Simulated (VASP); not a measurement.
An input for the unnamed code (written as the equivalent of a VASP run, and not itself run):

Unnamed-code input:
```yaml
crystal:
  lattice:
    - [0.0000000, 3.0300000, 3.0300000]
    - [3.0300000, 0.0000000, 3.0300000]
    - [3.0300000, 3.0300000, 0.0000000]
  atoms:
    - { symbol: Ce, position: [0.0067900, -0.0006560, -0.0016740], spin: 1 }
    - { symbol: As, position: [0.4932100, 0.5006560, 0.5016740] }
kpoints:
  mp_grid: { grid: [6, 6, 6] }
hamiltonian:
  xc: pbesol
  pseudopotentials: { kind: paw }
magnetization: { spin_polarized: true }
scf:
  occupations: { method: fermi_dirac, width: 0.136 }
  max_iter: 100
output: { forces: true, stress: true, eigenvalues: true }
```

Question: Translate this input to VASP (INCAR, KPOINTS, POSCAR, choice of POTCAR).

Answer: This is not unique; one that fits is 
File POSCAR:
```
CeAs
1
    0.0000000000     3.0300000000     3.0300000000
    3.0300000000     0.0000000000     3.0300000000
    3.0300000000     3.0300000000     0.0000000000
Ce As
1 1
Direct
  0.0067900000  -0.0006560000  -0.0016740000
  0.4932100000   0.5006560000   0.5016740000
```

KPOINTS:
```
Automatic mesh
0
Gamma
6 6 6
0 0 0
```

INCAR:
```
LWAVE = .False.
EDIFF = 1E-6   # SCF stop (eV)
ISIF = 2   # forces and stress, cell fixed
LORBIT = 11
LREAL = .False.   # projection in real space or not
NELM = 100
ISPIN = 2   # spin-polarised
ENCUT = 300
ISMEAR = -1   # Fermi-Dirac
MAGMOM = 1.0 0.0
ALGO = Normal   # blocked Davidson
GGA = PS   # PBEsol
PREC = Accurate
LASPH = .True.   # aspherical one-centre terms
SYSTEM = CeAs
LCHARG = .False.
LMAXMIX = 6
SIGMA = 0.136
```

POTCAR, in this order: Ce As (PBE.64 set). Program: vasp_std.

The two are equivalent in intent, not identical: each code has its own PAW files, so the cut-off isn't converted (ENCUT is set for VASP's; basis.ecutwfc is left out, and the unnamed code then takes the one that its files recommend); the unnamed code stops its SCF on the density residual and VASP on the energy change (EDIFF).

The structure comes from a measured CeAs entry of the Crystallography Open Database, whose conditions weren't checked. The cell was not relaxed at this level, atoms are displaced from their ideal sites.
